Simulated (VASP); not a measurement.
A cell of ZnS (zinc blende) near equilibrium:

```
ZnS
1.0
    0.00000     2.67767     2.67767
    2.67767     0.00000     2.67767
    2.67767     2.67767     0.00000
Zn S
1 1
Cartesian
  0.00000   0.00000   0.00000
  1.33884   1.33884   1.33884
```

Method: PBEsol GGA, VASP's PBE PAW potentials (set 64) (plane waves; VASP).

```csv
run,ΔE (meV/atom),σxx,σyy,σzz,"largest shear component, with its sign (GPa)",gap (eV)
as it is,0.0,0.22,0.22,0.22,0.00,2.10
after one change,15.4,-3.11,-4.34,-4.34,0.00,1.77
```
Stress is in GPa, positive when the cell is compressed; gaps are those on the k-mesh, and 0.00 means metallic.

Name the change that produced these shifts.
(A) uniaxial strain of -3.0 % along z
(B) biaxial strain of +3.0 % in the yz plane
(C) isotropic strain of +4.0 %
(D) shear strain γ_yz = -0.5 %

B, biaxial strain of +3.0 % in the yz plane

The compound is ZnS in the zinc blende structure.
